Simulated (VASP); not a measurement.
# ZrTiAl2O7 (P1) in VASP: single point with PBE

Aim: the single point of ZrTiAl2O7 with PBE.

Everything below comes from runs of VASP 6.6.1. Logs are shortened: lines on timing, memory, paths and dates and some standing lists are left out, and cuts for length are marked.

**1. The cell of the first run**

The typed cell holds 22 atoms: a = 6.537 Å, b = 6.763 Å, c = 6.645 Å, α = 65.80°, β = 63.38°, γ = 64.60°.

**2. Single point, PBE**

INCAR reads:

```
SYSTEM = ZrTiAl2O7
ALGO = Normal
EDIFF = 1E-6
ENCUT = 910
GGA = PE
GGA_COMPAT = .FALSE.
ISIF = 2
ISMEAR = 0
ISYM = 0
LASPH = .TRUE.
LCHARG = .FALSE.
LREAL = Auto
LWAVE = .FALSE.
NBANDS = 89
NELM = 120
PREC = Accurate
SIGMA = 0.1
```

KPOINTS reads:

```
Automatic mesh
0
Gamma
  2 2 2
  0.5 0.5 0.5
```

POSCAR reads:

```
ZrTiAl2O7
1.0
   -4.5953529607      4.6441932901     -0.2281816711
   -4.7979768701     -0.4308055805      4.7466108879
    0.3270905277      4.7431021466      4.6428958350
O Al Ti Zr
14 4 2 2
Direct
    0.8593383431      0.9614116364      0.2893841855
    0.3375158902      0.9835327788      0.3312970850
    0.9127208282      0.2877046128      0.4398375470
    0.9138768154      0.8919852998      0.8659419412
    0.4565021631      0.3255616851      0.3285222826
    0.3181422344      0.8626909492      1.0147234087
    0.8268687267      0.3459574503      0.9419679927
    0.6522831165      0.6373035876      0.1611831127
    0.1367111808      0.5696263877      0.1663336402
    0.4013394258      0.3158288908     -0.0911891702
    0.5389263664      0.6712140878      0.6613041525
    0.1177078526      0.6190573453      0.5907119730
    0.6376716179      0.0404832628      0.6633886706
    0.2027772088      0.1448931519      0.6840645069
    1.0119562772      0.0332122451     -0.0255296848
    0.9798533650      0.9591064911      0.5023791224
    0.5082468599      0.9885435702      0.4999631744
    0.1176349321      0.3994333697      0.4660972493
    0.5266363117     -0.0326531942      1.0219537399
    0.4843067946      0.5398584005      0.0095806767
    1.0102840440      0.5289853939     -0.0366747637
    0.5513825789      0.4149633343      0.5374452317
```

Potentials or basis: VASP PAW PBE potentials, release 64 (O_h, Al, Ti_sv, Zr_sv).

The run is started by

```
cat potpaw_PBE.64/O_h/POTCAR potpaw_PBE.64/Al/POTCAR potpaw_PBE.64/Ti_sv/POTCAR potpaw_PBE.64/Zr_sv/POTCAR > POTCAR
mpirun -np 1 vasp_std > vasp.out
```

OUTCAR:

```text
SYSTEM = ZrTiAl2O7
   EDIFF = 1E-6
   ENCUT = 910
   GGA = PE
   ISIF = 2
   ISMEAR = 0
   ISYM = 0
   LASPH = .TRUE.
   LREAL = Auto
   NELM = 120
   PREC = Accurate

 ion  position               nearest neighbor table
   1  0.859  0.961  0.289-  15 1.82  16 1.90  17 2.06
   2  0.338  0.984  0.331-  19 1.89  17 1.92  16 2.14
   3  0.913  0.288  0.440-  18 1.89  16 1.97  22 2.02
   4  0.914  0.892  0.866-  15 1.83  16 2.14  21 2.14  19 2.17
   5  0.457  0.326  0.329-  18 1.90  20 2.00  17 2.04  22 2.11
   6  0.318  0.863  0.015-  19 1.81  15 1.91  20 1.99
   7  0.827  0.346  0.942-  15 1.91  20 2.00  21 2.14
   8  0.652  0.637  0.161-  19 1.98  21 2.07  20 2.19  22 2.29
   9  0.137  0.570  0.166-  18 1.82  20 1.99  21 2.02
  10  0.401  0.316  0.909-  19 2.06  22 2.13  20 2.21  21 2.28
  11  0.539  0.671  0.661-  17 1.93  20 2.03  22 2.16
  12  0.118  0.619  0.591-  18 1.98  16 2.01  21 2.14  22 2.49
  13  0.638  0.040  0.663-  17 1.85  16 1.93  19 2.06  22 2.21
  14  0.203  0.145  0.684-  18 1.80  15 1.82  17 1.91
  15  0.012  0.033  0.974-  14 1.82   1 1.82   4 1.83   7 1.91   6 1.91  18 3.25  16 3.25  21 3.32
                            21 3.45
  16  0.980  0.959  0.502-   1 1.90  13 1.93   3 1.97  12 2.01   4 2.14   2 2.14  17 3.01  22 3.16
                            15 3.25  21 3.26  18 3.35
  17  0.508  0.989  0.500-  13 1.85  14 1.91   2 1.92  11 1.93   5 2.04   1 2.06  18 2.86  16 3.01
                            22 3.13
  18  0.118  0.399  0.466-  14 1.80   9 1.82   3 1.89   5 1.90  12 1.98  17 2.86  20 2.99  22 3.13
                            15 3.25  16 3.35  21 3.41  21 3.46  22 3.47
  19  0.527  0.967  0.022-   6 1.81   2 1.89   8 1.98  10 2.06  13 2.06   4 2.17  21 3.28  22 3.39

  20  0.484  0.540  0.010-   6 1.99   9 1.99   5 2.00   7 2.00  11 2.03   8 2.19  10 2.21  18 2.99
                            21 3.28  21 3.28  22 3.37
  21  0.010  0.529  0.963-   9 2.02   8 2.07   7 2.14  12 2.14   4 2.14  10 2.28  16 3.26  19 3.28
                            20 3.28  20 3.28  15 3.32  22 3.41  18 3.41  15 3.45  18 3.46  22 3.67
  22  0.551  0.415  0.537-   3 2.02   5 2.11  10 2.13  11 2.16  13 2.21   8 2.29  12 2.49  18 3.13
                            17 3.13  16 3.16  20 3.37  19 3.39  21 3.41  18 3.47  21 3.67

IMPORTANT INFORMATION: All symmetrisations will be switched off!
NOSYMM: (Re-)initialisation of all symmetry stuff for point group C_1.

----------------------------------------------------------------------------------------

                                     Primitive cell

  volume of cell :     228.4773

  direct lattice vectors                    reciprocal lattice vectors
    -4.595352961  4.644193290 -0.228181671    -0.107292277  0.104295185 -0.098987451
    -4.797976870 -0.430805581  4.746610888    -0.099111808 -0.093055689  0.102046479
     0.327090528  4.743102147  4.642895835     0.096052781  0.100260142  0.106191905

  length of vectors
     6.537420518  6.762875898  6.645335802     0.179409124  0.169988222  0.174799752

  position of ions in fractional coordinates (direct lattice)
     0.859338343  0.961411636  0.289384185
     0.337515890  0.983532779  0.331297085
     0.912720828  0.287704613  0.439837547
     0.913876815  0.891985300  0.865941941
     0.456502163  0.325561685  0.328522283
     0.318142234  0.862690949  0.014723409
[... 14 lines left out ...]
     0.010284044  0.528985394  0.963325236
     0.551382579  0.414963334  0.537445232

  ion indices of the primitive-cell ions
   primitive index   ion index
                 1           1
                 2           2
                 3           3
                 4           4
                 5           5
                 6           6
[... 14 lines left out ...]
                21          21
                22          22

----------------------------------------------------------------------------------------

 KPOINTS: Automatic mesh

Automatic generation of k-mesh.
 Grid dimensions read from file:
 generate k-points for:    2    2    2

 Generating k-lattice:

  Cartesian coordinates                     Fractional coordinates (reciprocal lattice)
    -0.053646138  0.052147592 -0.049493726     0.500000000  0.000000000  0.000000000
    -0.049555904 -0.046527844  0.051023239     0.000000000  0.500000000  0.000000000
     0.048026391  0.050130071  0.053095952     0.000000000  0.000000000  0.500000000

  Length of vectors
     0.089704562  0.084994111  0.087399876

  Shift w.r.t. Gamma in fractional coordinates (k-lattice)
     0.500000000  0.500000000  0.500000000

 Subroutine IBZKPT returns following result:
 ===========================================

 Found      4 irreducible k-points:

 Following reciprocal coordinates:
            Coordinates               Weight
  0.250000  0.250000  0.250000      2.000000
 -0.250000  0.250000  0.250000      2.000000
  0.250000 -0.250000  0.250000      2.000000
 -0.250000 -0.250000  0.250000      2.000000
   k-points           NKPTS =      4   k-points in BZ     NKDIM =      4   number of bands    NBANDS=     89
   number of dos      NEDOS =    301   number of ions     NIONS =     22
   total plane-waves  NPLWV = 313600
   dimension x,y,z NGX =    64 NGY =   70 NGZ =   70
   dimension x,y,z NGXF=   128 NGYF=  140 NGZF=  140
   ions per type =              14   4   2   2
   NGX,Y,Z   is equivalent  to a cutoff of  16.28, 17.21, 17.51 a.u.
   NGXF,Y,Z  is equivalent  to a cutoff of  32.55, 34.41, 35.02 a.u.
 SYSTEM =  ZrTiAl2O7
   PREC   = accura    normal or accurate (medium, high low for compatibility)
   ISTART =      0    job   : 0-new  1-cont  2-samecut
   ICHARG =      2    charge: 1-file 2-atom 10-const
   ISPIN  =      1    spin polarized calculation?
   LNONCOLLINEAR =      F non collinear calculations
   LSORBIT =      F    spin-orbit coupling
   LASPH  =      T    aspherical Exc in radial PAW
   ENCUT  =  910.0 eV  66.88 Ry    8.18 a.u.  16.08 16.63 16.35*2*pi/ulx,y,z
   NELM   =    120;   NELMIN=  2; NELMDL= -5     # of ELM steps
   EDIFF  = 0.1E-05   stopping-criterion for ELM
   LREAL  =      T    real-space projection
   EDIFFG = 0.1E-04   stopping-criterion for IOM
   NSW    =      0    number of steps for IOM
   IBRION =     -1    ionic relax: 0-MD 1-quasi-New 2-CG
   NFREE  =      0    steps in history (QN), initial steepest desc. (CG)
   ISIF   =      2    stress and relaxation
   ISYM   =      0    0-nonsym 1-usesym 2-fastsym
   POTIM  = 0.5000    time-step for ionic-motion
   TEBEG  =    0.0;   TEEND  =   0.0 temperature during run
   PSTRESS=    0.0 pullay stress
   NELECT =     144.0000    total number of electrons
   NUPDOWN=      -1.0000    fix difference up-down
   EMIN   =  10.00;   EMAX   =-10.00  energy-range for DOS
   EFERMI =   0.00;   METHOD = LEGACY
   ISMEAR =     0;   SIGMA  =   0.10  broadening in eV -4-tet -1-fermi 0-gaus
   EFERMI_NEDOS =   21; number of points for ismear=-14 and -15
   IALGO  =     38    algorithm
   IMIX   =      4    mixing-type and parameters
     AMIX     =   0.40;   BMIX     =  1.00
     AMIX_MAG =   1.60;   BMIX_MAG =  1.00
  volume/ion in A,a.u.               =      10.39        70.08
  Fermi-wavevector in a.u.,A,eV,Ry     =   1.403615  2.652448 26.805315  1.970135
  Thomas-Fermi vector in A             =   2.526259
   LORBIT       =      0    0 simple, 1 ext, 2 COOP (PROOUT), +10 PAW based schemes
   GGA     = PE    functional components
   LHFCALC =     F    Hartree Fock is set to
   AEXX    =    0.0000 exact exchange contribution
   IVDW    =     0    specifies the selected vdW correction
   LEPSILON=     F    determine dielectric tensor
   LRPA    =     F    only Hartree local field effects (RPA)
 non-spin polarized calculation
 Gauss-broadening in eV      SIGMA  =   0.10
  energy-cutoff  :      910.00
  volume of cell :      228.48
 maximum number of plane-waves:     14258
   NGX = 33   NGY = 33   NGZ = 33

 number of electron     144.0000002 magnetization

 Free energy of the ion-electron system (eV)
  ---------------------------------------------------
  ext. energy  EPLUGINS =         0.00000000
  ---------------------------------------------------
  free energy    TOTEN  =      -181.40278497 eV

  energy without entropy =     -181.40278497  energy(sigma->0) =     -181.40278497

 E-fermi :   6.8239     XC(G=0): -11.2588

 val. band max:        6.2605281806   @ k =   0.2500   0.2500   0.2500
 cond. band min:       8.5124008660   @ k =  -0.2500   0.2500   0.2500
 fundamental gap:      2.2518726854
 Fermi energy:         6.8238555867

 k-point     1 :       0.2500    0.2500    0.2500
  band No.  band energies     occupation
      1     -50.8488      2.00000
      2     -50.6800      2.00000
      3     -42.0219      2.00000
      4     -41.9998      2.00000
      5     -27.2166      2.00000
      6     -27.0867      2.00000
[... 76 lines left out ...]
     83      10.8209      0.00000
     84      11.0942      0.00000

 k-point     2 :      -0.2500    0.2500    0.2500
  band No.  band energies     occupation
      1     -50.8488      2.00000
      2     -50.6800      2.00000
      3     -42.0177      2.00000
      4     -42.0041      2.00000
      5     -27.2166      2.00000
      6     -27.0867      2.00000
[... 76 lines left out ...]
     83      10.7806      0.00000
     84      10.9621      0.00000

 k-point     3 :       0.2500   -0.2500    0.2500
  band No.  band energies     occupation
      1     -50.8488      2.00000
      2     -50.6800      2.00000
      3     -42.0219      2.00000
      4     -41.9998      2.00000
      5     -27.2165      2.00000
      6     -27.0867      2.00000
[... 76 lines left out ...]
     83      10.9556      0.00000
     84      11.0461      0.00000

 k-point     4 :      -0.2500   -0.2500    0.2500
  band No.  band energies     occupation
      1     -50.8488      2.00000
      2     -50.6800      2.00000
      3     -42.0177      2.00000
      4     -42.0041      2.00000
      5     -27.2166      2.00000
      6     -27.0867      2.00000
[... 76 lines left out ...]
     83      10.7506      0.00000
     84      10.9894      0.00000
 [bands above 84 left out]

------------------------ aborting loop because EDIFF is reached ----------------------------------------

  FORCE on cell =-STRESS in cart. coord.  units (eV):
  Direction    XX          YY          ZZ          XY          YZ          ZX
  --------------------------------------------------------------------------------------
  -------------------------------------------------------------------------------------
  Total       -0.1567620     -0.0247657     -0.2052768      0.1386293     -0.1507601      0.1037767
  in kB       -1.0992800     -0.1736673     -1.4394864      0.9721259     -1.0571926      0.7277254
  external PRESSURE =      -0.9041445 kB  Pullay stress =       0.0000000 kB

 VOLUME and BASIS-vectors are now :
 -----------------------------------------------------------------------------
  energy-cutoff  :      910.00
  volume of cell :      228.48
      direct lattice vectors                 reciprocal lattice vectors
    -4.595352961  4.644193290 -0.228181671    -0.107292277  0.104295185 -0.098987451
    -4.797976870 -0.430805581  4.746610888    -0.099111808 -0.093055689  0.102046479
     0.327090528  4.743102147  4.642895835     0.096052781  0.100260142  0.106191905

 POSITION                                       TOTAL-FORCE (eV/Angst)
 -----------------------------------------------------------------------------------
     -8.46714      4.94933      5.71094        -0.001010     -0.001886     -0.002506
     -6.16161      2.71515      6.12961         0.031948      0.022124      0.054100
     -5.43081      6.20110      3.19948        -0.031135      0.023623     -0.004977
     -8.19607      7.96720      8.04586        -0.030277     -0.003124      0.027377
     -3.55237      3.53805      2.96644         0.024625      0.018258     -0.011601
     -5.59633      1.17570      4.09062         0.042372     -0.056180      0.027101
[... 14 lines left out ...]
     -2.27022      4.38902      6.98116         0.022261     -0.000483     -0.046399
     -4.34899      4.93112      4.33916         0.003487     -0.026819      0.022501
 -----------------------------------------------------------------------------------
    total drift:                               -0.000677     -0.004569     -0.000188

  FREE ENERGIE OF THE ION-ELECTRON SYSTEM (eV)
  ---------------------------------------------------
  free  energy   TOTEN  =      -181.4027849725 eV

  energy  without entropy=     -181.4027849725  energy(sigma->0) =     -181.40278497
```

It took 8.2 min on 1 thread of Intel Xeon Platinum 8488C (Sapphire Rapids), shared host; peak memory 0.71 GiB.

What came out:

```yaml
Free_energy: -181.4028 eV
Pressure: -0.1 GPa
Largest_force: 0.075 eV/Å
Band_gap_on_the_k_mesh: 2.25 eV (least direct gap 2.28 eV)
```

Forces in eV/Å, atoms in the order of the input:
```
O   -0.001 -0.002 -0.003
O    0.032  0.022  0.054
O   -0.031  0.024 -0.005
O   -0.030 -0.003  0.027
O    0.025  0.018 -0.012
O    0.042 -0.056  0.027
O    0.015  0.018 -0.049
O    0.011  0.007  0.008
O    0.007  0.027  0.052
O   -0.009  0.002  0.026
O   -0.033 -0.019  0.004
O   -0.018 -0.028 -0.019
O   -0.007  0.009 -0.028
O    0.011  0.005 -0.011
Al   0.003 -0.023 -0.005
Al   0.005 -0.003 -0.009
Al   0.012 -0.002  0.005
Al   0.004 -0.013  0.001
Ti  -0.050  0.029 -0.014
Ti  -0.012  0.015 -0.025
Zr   0.022  0.000 -0.046
Zr   0.003 -0.027  0.023
```

Levels at points of the mesh, in eV from the valence-band top:
| k point | band 70 | band 71 | band 72 | band 73 | band 74 | band 75 |
| --- | --- | --- | --- | --- | --- | --- |
| (0.25, 0.25, 0.25) | -0.47 | -0.30 | 0.00 | 2.28 | 2.55 | 2.68 |

Caveat: the k points lie up to 0.56 Å⁻¹ apart; the cutoff is under 1.25 times the usual one of these potentials, so pressure, stress and relaxed cells hold a basis-set (Pulay) error; a shifted mesh leaves out Γ, where band edges can lie.
